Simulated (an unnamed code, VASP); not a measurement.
**Two plane-wave programs on SiGe4W**

The input INCAR:

```
SYSTEM = SiGe4W
  PREC = Accurate
  ENCUT = 520
  EDIFF = 1E-6
  ISMEAR = 0
  SIGMA = 0.1
  LREAL = .FALSE.
  LASPH = .TRUE.
  NELM = 60
  ALGO = Normal
  ISIF = 2
  LWAVE = .FALSE.
  LCHARG = .FALSE.
  GGA = PE
  NBANDS = 46
```

KPOINTS

```
Automatic mesh
0
G
  4 4 4
  0 0 0
```

POSCAR

```
SiGe4W
1.0
    3.8382813800      0.0000000000      0.0000000000
    0.0000000000      3.8382813800      0.0000000000
    0.0000000000      0.0000000000      6.7460226700
Si Ge W
1 4 1
Direct
    0.5000000000      0.5000000000      0.5000000000
    0.5000000000      0.0000000000      0.0000000000
    0.0000000000      0.5000000000      0.0000000000
    0.0000000000      0.0000000000      0.2737000000
    0.0000000000      0.0000000000      0.7263000000
    0.0000000000      0.0000000000      0.0000000000
```

Input for the unnamed code:

```yaml
crystal:
  lattice:
    - [3.83828138, 0.0, 0.0]
    - [0.0, 3.83828138, 0.0]
    - [0.0, 0.0, 6.74602267]
  atoms:
    - { symbol: Si, position: [0.5, 0.5, 0.5] }
    - { symbol: Ge, position: [0.5, 0.0, 0.0] }
    - { symbol: Ge, position: [0.0, 0.5, 0.0] }
    - { symbol: Ge, position: [0.0, 0.0, 0.2737] }
    - { symbol: Ge, position: [0.0, 0.0, 0.7263] }
    - { symbol: W, position: [0.0, 0.0, 0.0] }
basis:
  ecutwfc: 420
kpoints:
  mp_grid: { grid: [4, 4, 4] }
hamiltonian:
  xc: pbe
scf:
  occupations: { method: gaussian, width: 0.1 }
  lower_state_search: "off"
output:
  forces: true
  stress: true
  eigenvalues: true
```

Change from the starting cell: species swapped into the AlTlF4 type (P4/mmm, No. 123).

Alike in both runs: task single point; functional PBE; k mesh 4 × 4 × 4; occupations gaussian, width 0.1 eV; no spin polarisation.

```csv
,VASP,unnamed code
version,VASP 6.6.1,unnamed code
potentials or method,"VASP PAW PBE potentials, release 64 (Si, Ge_d, W_sv)","scalar-relativistic, plane waves, PAW"
plane-wave cutoff (eV),520,420
valence electrons in the cell,74,74
```

```csv
,VASP,unnamed code,unnamed code less VASP
gap on the k mesh at the Fermi level (eV),none,none,-
rms of the force components (eV/Å),9.370,8.990,-0.3798
```

Atom by atom the forces differ by 0.380 eV/Å (rms over components). A gap of «none» marks a metal or a gap that the smearing closes. The functional is the same, so the differences come from potentials, cutoffs and numerics.

Caveats: the k mesh is coarse (spacing up to 0.41 Å⁻¹), so the values aren't converged; forces of over 1 eV/Å show positions far from the minimum, so gaps and moduli don't describe the material at rest. Spin-orbit coupling is left out, which matters for the levels of W.

How long it took:

|  | unnamed code | VASP |
| --- | --- | --- |
| wall time | 2.9 s | not given |
| run on | 1 thread | 1 core |
| processor | Intel Xeon Gold 6455B (Sapphire Rapids) | Intel Xeon Platinum 8259CL (Skylake/Cascade Lake) |
| launch command | `dft run input.yaml --threads 1 --pin off --max-ram 2560MiB --backend cpu --events-out ev --progress --plain --runs-dir out` | `mpirun -np 1 vasp_std > vasp.out` |

Each time is that of a single run on a host shared with other jobs, which can slow it. A time includes anything else that the run computed. The unnamed code was a development build. These times show the scale of the cost.
